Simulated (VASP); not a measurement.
## Adsorption sites of CO on Ag(111)

Which site of Ag(111) does CO prefer, and what does it do to the work function?

Method: PBE; plane waves and PAW (Ag), in the first sound run; inputs show where later runs differ, in VASP 6.6.1.

### Step 1. The starting structure

The structure is cubic, space group Fm-3m (No. 225). Conventional cell: a = 4.090 Å, b = 4.090 Å, c = 4.090 Å, α = 90.00°, β = 90.00°, γ = 90.00°. Nearest to Ag lie 12 Ag at 2.89 Å.

As a file:

```xyz
1
Lattice="0.0000 2.0450 2.0450 2.0450 0.0000 2.0450 2.0450 2.0450 0.0000" Properties=species:S:1:pos:R:3 pbc="T T T"
Ag    0.0000    0.0000    0.0000
```

### Step 2. The bulk reference, job relaxation, k-mesh 16×16×16

The bulk crystal is relaxed first, so that the slabs are cut at this functional's lattice.

The input, INCAR:

```
SYSTEM = Ag
PREC = Accurate
ENCUT = 570
EDIFF = 1E-06
NELM = 120
ISMEAR = 1
SIGMA = 0.15
LREAL = .FALSE.
ALGO = Normal
GGA = PE
NBANDS = 11
LASPH = .TRUE.
LORBIT = 11
LWAVE = .FALSE.
LCHARG = .FALSE.
KPAR = 4
IBRION = 2
NSW = 30
ISIF = 3
EDIFFG = -0.01
POTIM = 0.4
```

The input, POSCAR:

```
Ag
1.0
    0.0000000000      2.0450000000      2.0450000000
    2.0450000000      0.0000000000      2.0450000000
    2.0450000000      2.0450000000      0.0000000000
Ag
1
Direct
    0.0000000000      0.0000000000      0.0000000000
```

The input, KPOINTS:

```
Automatic mesh
0
Gamma
16 16 16
0 0 0
```

PAW data sets: Ag (PBE family, release 64).

Started as:

```sh
> mpirun -np 4 vasp_std
```

The log of the run:

```text
[banner, memory and clock lines left out]
running    4 mpi-ranks, on    1 nodes
 distrk:  each k-point on    1 cores,    4 groups
 distr:  one band on    1 cores,    1 groups

 POSCAR found type information on POSCAR Ag
 POSCAR found :  1 types and       1 ions
 LDA part: xc-table for (Slater+PW92), standard interpolation
 POSCAR, INCAR and KPOINTS ok, starting setup
 FFT: planning ... GRIDC
 FFT: planning ... GRID_SOFT
 FFT: planning ... GRID
 WAVECAR not read
 entering main loop
       N       E                     dE             d eps       ncg     rms          rms(c)
DAV:   1     0.524531677719E+02    0.52453E+02   -0.59138E+03  3214   0.974E+02
DAV:   2    -0.222770327083E+01   -0.54681E+02   -0.51960E+02  3535   0.205E+02
DAV:   3    -0.296200200861E+01   -0.73430E+00   -0.73398E+00  3661   0.259E+01
DAV:   4    -0.296420085556E+01   -0.21988E-02   -0.21988E-02  3496   0.146E+00
DAV:   5    -0.296421858368E+01   -0.17728E-04   -0.17728E-04  3609   0.120E-01    0.519E+00
DAV:   6    -0.272085557075E+01    0.24336E+00   -0.10082E+00  3376   0.954E+00    0.336E+00
DAV:   7    -0.271261691356E+01    0.82387E-02   -0.10432E-02  3610   0.101E+00    0.189E+00
DAV:   8    -0.270971557647E+01    0.29013E-02   -0.70307E-04  3431   0.221E-01    0.835E-02
DAV:   9    -0.270972345517E+01   -0.78787E-05   -0.85194E-06  3656   0.240E-02    0.221E-02
DAV:  10    -0.270972904955E+01   -0.55944E-05   -0.40932E-06  3455   0.210E-02    0.533E-03
DAV:  11    -0.270972863497E+01    0.41458E-06   -0.88220E-08  1844   0.274E-03
   1 F= -.27097286E+01 E0= -.27095746E+01  d E =-.270973E+01
 curvature:   0.00 expect dE= 0.000E+00 dE for cont linesearch  0.000E+00
 trial: gam= 0.00000 g(F)=  0.967E-64 g(S)=  0.224E-01 ort = 0.000E+00 (trialstep = 0.100E+01)
 search vector abs. value=  0.224E-01
 bond charge predicted
       N       E                     dE             d eps       ncg     rms          rms(c)
DAV:   1    -0.310111241397E+01   -0.39138E+00   -0.64538E+00  3337   0.277E+01    0.426E+00
DAV:   2    -0.273102911917E+01    0.37008E+00   -0.13311E+00  3304   0.110E+01    0.146E+00
DAV:   3    -0.272032865310E+01    0.10700E-01   -0.28174E-02  3643   0.151E+00    0.102E+00
DAV:   4    -0.271789181121E+01    0.24368E-02   -0.28722E-03  3343   0.497E-01    0.679E-02
DAV:   5    -0.271787057303E+01    0.21238E-04   -0.26557E-04  3561   0.130E-01    0.189E-02
DAV:   6    -0.271787567650E+01   -0.51035E-05   -0.62998E-06  3414   0.279E-02    0.203E-03
DAV:   7    -0.271787567691E+01   -0.40745E-09   -0.29738E-07  1838   0.476E-03
   2 F= -.27178757E+01 E0= -.27177614E+01  d E =-.814704E-02
 trial-energy change:   -0.008147  1 .order   -0.008681   -0.022362    0.005000
 step:   0.7984(harm=  0.8173)  dis= 0.00000  next Energy=    -2.718384 (dE=-0.866E-02)
 bond charge predicted
       N       E                     dE             d eps       ncg     rms          rms(c)
DAV:   1    -0.273444699764E+01   -0.16571E-01   -0.26132E-01  3343   0.546E+00    0.827E-01
DAV:   2    -0.271873029759E+01    0.15717E-01   -0.65566E-02  3307   0.239E+00    0.242E-01
DAV:   3    -0.271844642529E+01    0.28387E-03   -0.52077E-04  3610   0.202E-01    0.161E-01
DAV:   4    -0.271837153304E+01    0.74892E-04   -0.12339E-04  3367   0.870E-02    0.109E-02
DAV:   5    -0.271837131665E+01    0.21639E-06   -0.76275E-07  3453   0.761E-03
   3 F= -.27183713E+01 E0= -.27182382E+01  d E =-.864268E-02
 curvature:  -0.40 expect dE=-0.362E-05 dE for cont linesearch -0.362E-05
 trial: gam= 0.00000 g(F)=  0.302E-62 g(S)=  0.896E-05 ort =-0.448E-03 (trialstep = 0.960E+00)
 search vector abs. value=  0.896E-05
 reached required accuracy - stopping structural energy minimisation
```

Elapsed: 7.2 s, on 4 MPI ranks of Intel Xeon 6975P-C (Granite Rapids), shared host; peak memory 0.62 GiB.

The logs omit lines about the potential files and the build; timing stands in the text.

From OUTCAR (step 2):

```text
ion  position               nearest neighbor table
   1  0.000  0.000  0.000-

  LATTYP: Found a face centered cubic cell.
 ALAT       =     4.0900000000

 Subroutine GETGRP returns: Found 48 space group operations
 (whereof 48 operations were pure point group operations)

The static configuration has the point symmetry O_h .

 Found    145 irreducible k-points:

   k-points           NKPTS =    145   k-points in BZ     NKDIM =    145   number of bands    NBANDS=     11

   dimension x,y,z NGX =    24 NGY =   24 NGZ =   24
   dimension x,y,z NGXF=    48 NGYF=   48 NGZF=   48

   ENCUT  =  570.0 eV  41.89 Ry    6.47 a.u.   5.63  5.63  5.63*2*pi/ulx,y,z

   NELECT =      11.0000    total number of electrons

 k-points in reciprocal lattice and weights: Automatic mesh
   0.00000000  0.00000000  0.00000000       0.000
   0.06250000  0.00000000  0.00000000       0.002
   0.12500000  0.00000000  0.00000000       0.002
   0.18750000  0.00000000  0.00000000       0.002
   0.25000000  0.00000000  0.00000000       0.002
   0.31250000  0.00000000  0.00000000       0.002
   0.37500000  0.00000000  0.00000000       0.002
   0.43750000  0.00000000  0.00000000       0.002
   0.50000000  0.00000000  0.00000000       0.001
[...]
-0.31250000  0.50000000  0.18750000       0.003
  -0.25000000  0.50000000  0.25000000       0.001

 average (electrostatic) potential at core
       1 -71.2489

 E-fermi :   7.7932

 k-point     1 :       0.0000    0.0000    0.0000
  band No.  band energies     occupation
    ...
      2       3.1873      2.00000
      3       3.1873      2.00000
      4       3.1873      2.00000
      5       4.1442      2.00000
      6       4.1442      2.00000
      7      23.7632      0.00000
      8      27.0838      0.00000
      9      27.0838      0.00000
     10      27.0838      0.00000
     11      31.7871      0.00000

 k-point     2 :       0.0625    0.0000    0.0000
  band No.  band energies     occupation
    ...
      2       3.1616      2.00000
      3       3.2188      2.00000
      4       3.2188      2.00000
      5       4.1324      2.00000
      6       4.1324      2.00000
      7      23.7631      0.00000
      8      26.0636      0.00000
      9      27.1157      0.00000
     10      27.1157      0.00000
     11      31.7197      0.00000

 k-point     3 :       0.1250    0.0000    0.0000
  band No.  band energies     occupation
    ...
      2       3.1083      2.00000
      3       3.2971      2.00000
      4       3.2971      2.00000
      5       4.1133      2.00000
      6       4.1133      2.00000
      7      23.1141      0.00000
      8      24.7572      0.00000
      9      27.1767      0.00000
     10      27.1767      0.00000
     11      30.7735      0.00000

  Total       -0.0087971     -0.0087971     -0.0087971      0.0000000      0.0000000     -0.0000000
  in kB       -0.7914359     -0.7914359     -0.7914359      0.0000000      0.0000000     -0.0000000
  external PRESSURE =      -0.7914359 kB  Pullay stress =       0.0000000 kB

  energy-cutoff  :      570.00
  volume of cell :       17.81
      direct lattice vectors                 reciprocal lattice vectors
    -0.000000000  2.072693442  2.072693442    -0.241232007  0.241232007  0.241232007
     2.072693442  0.000000000  2.072693442     0.241232007 -0.241232007  0.241232007
     2.072693442  2.072693442 -0.000000000     0.241232007  0.241232007 -0.241232007

 POSITION                                       TOTAL-FORCE (eV/Angst)
 -----------------------------------------------------------------------------------
      0.00000      0.00000      0.00000        -0.000000      0.000000      0.000000
 -----------------------------------------------------------------------------------
    total drift:                                0.000000      0.000000     -0.000000

  FREE ENERGIE OF THE ION-ELECTRON SYSTEM (eV)
  ---------------------------------------------------
  free  energy   TOTEN  =        -2.7183713166 eV

  energy  without entropy=       -2.7179718748  energy(sigma->0) =       -2.71823817

 reached required accuracy - stopping structural energy minimisation

 total charge
# of ion       s       p       d       tot
------------------------------------------
    1        0.408   0.272   9.158   9.838

[... 3 further parts left out ...]
```

CONTCAR:

```
Ag
   1.00000000000000
    -0.0000000000000000    2.0726934423503440    2.0726934423503440
     2.0726934423503440    0.0000000000000000    2.0726934423503440
     2.0726934423503440    2.0726934423503440   -0.0000000000000000
  Ag
     1
Direct
     0.0000000000000000    0.0000000000000000    0.0000000000000000
```

This run has no spin polarisation. Its electron count is odd, so without a moment it is a metal by construction. The run keeps the 48 symmetry operations of its start, so it cannot find a distortion of lower symmetry.

Step by step:

| step | energy less that of the first step (eV) | largest force (eV/Å) | pressure (GPa) | volume (Å³) |
| --- | --- | --- | --- | --- |
| 1 | 0.0000 | 0.0000 | 4.12 | 17.10 |
| 2 | -0.0081 | 0.0000 | -0.88 | 17.99 |
| 3 | -0.0086 | 0.0000 | -0.08 | 17.81 |

| conventional cell, symmetrised | before | after | change |
| --- | --- | --- | --- |
| a (Å) | 4.090 | 4.145 | +1.4 % |
| b (Å) | 4.090 | 4.145 | +1.4 % |
| c (Å) | 4.090 | 4.145 | +1.4 % |
| volume (Å³/atom) | 17.10 | 17.81 | +4.1 % |

The relaxed structure:

```xyz
1
Lattice="0.0000 2.0727 2.0727 2.0727 0.0000 2.0727 2.0727 2.0727 0.0000" Properties=species:S:1:pos:R:3 pbc="T T T"
Ag    0.0000    0.0000    0.0000
```

This step gave:

```
electronic cycles       : 23
electrons               : 11
free energy (TOTEN)     : -2.718 eV
energy at zero smearing : -2.718 eV
Fermi energy            : 7.793 eV
metallic                : yes
```

The run ended after 3 ionic steps, 0.009 eV below its first step, once forces and stress met EDIFFG = -0.01.

Energy at zero smearing: -2.71824 eV.

### Step 3. The bulk reference, job self-consistent run, k-mesh 19×19×19

The input, INCAR:

```
SYSTEM = Ag
PREC = Normal
ENCUT = 440
EDIFF = 1E-06
NELM = 120
ISMEAR = 1
SIGMA = 0.15
LREAL = .FALSE.
ALGO = Fast
GGA = PE
NBANDS = 11
LASPH = .TRUE.
LORBIT = 11
LWAVE = .FALSE.
LCHARG = .FALSE.
KPAR = 4
```

The input, POSCAR:

```
Ag
1.0
    0.0000000000      2.0726934424      2.0726934424
    2.0726934424      0.0000000000      2.0726934424
    2.0726934424      2.0726934424      0.0000000000
Ag
1
Direct
    0.0000000000      0.0000000000      0.0000000000
```

The input, KPOINTS:

```
Automatic mesh
0
Gamma
19 19 19
0 0 0
```

Started as:

```sh
> mpirun -np 4 vasp_std
```

The log of the run:

```text
[... set-up lines as in an earlier step ...]
 entering main loop
       N       E                     dE             d eps       ncg     rms          rms(c)
DAV:   1     0.441467212869E+02    0.44147E+02   -0.50234E+03  5000   0.781E+02
DAV:   2    -0.237293985021E+01   -0.46520E+02   -0.44270E+02  5473   0.182E+02
DAV:   3    -0.295562676359E+01   -0.58269E+00   -0.58224E+00  5490   0.222E+01
DAV:   4    -0.295727436198E+01   -0.16476E-02   -0.16475E-02  5329   0.124E+00
[...]
RMM:  10    -0.271423087250E+01   -0.22691E-05   -0.17367E-05  5353   0.344E-02    0.193E-02
RMM:  11    -0.271423193445E+01   -0.10620E-05   -0.47908E-06  4556   0.153E-02    0.582E-03
RMM:  12    -0.271423203134E+01   -0.96887E-07   -0.31044E-07  3556   0.475E-03
   1 F= -.27142320E+01 E0= -.27140365E+01  d E =-.586571E-03
```

Wall time 2.4 s (4 MPI ranks); peak memory 0.49 GiB.

Parts of OUTCAR (step 3):

```text
  Total        0.0208269      0.0208269      0.0208269      0.0000000      0.0000000      0.0000000
  in kB        1.8736966      1.8736966      1.8736966      0.0000000      0.0000000      0.0000000
  external PRESSURE =       1.8736966 kB  Pullay stress =       0.0000000 kB

 POSITION                                       TOTAL-FORCE (eV/Angst)
 -----------------------------------------------------------------------------------
      0.00000      0.00000      0.00000        -0.000000     -0.000000      0.000000
 -----------------------------------------------------------------------------------
    total drift:                                0.000000      0.000000      0.000000

  FREE ENERGIE OF THE ION-ELECTRON SYSTEM (eV)
  ---------------------------------------------------
  free  energy   TOTEN  =        -2.7142320313 eV

  energy  without entropy=       -2.7136454603  energy(sigma->0) =       -2.71403651

[... 3 further parts left out ...]
[key lines of the parts left out:]
E-fermi :   7.9047
```

This step gave:

```yaml
electronic_cycles: 12
free_energy_toten: -2.714 eV
energy_at_zero_smearing: -2.714 eV
fermi_energy: 7.905 eV
```

Energy at zero smearing: -2.71404 eV.

The run ends at a pressure of 0.19 GPa.

[end of part 1 of 8]

[Lines on the potential files, build, host, timing and source positions are cut from VASP's logs without a mark.]

[Logs are printed without paths, hosts, clocks, repeated set-up lines and the standing remarks that a program may print on its own settings, such as how far it seeks lower states.]

[Hosts, paths, dates, database ids (printed as entryN), source tags and the programs' standing remarks are cut or masked in the printed files.]

[Runs that stopped without an error message from VASP are left out.]

[In band tables of VASP the shares of atoms and orbitals are scaled to a sum of 1 inside the atoms' spheres.]
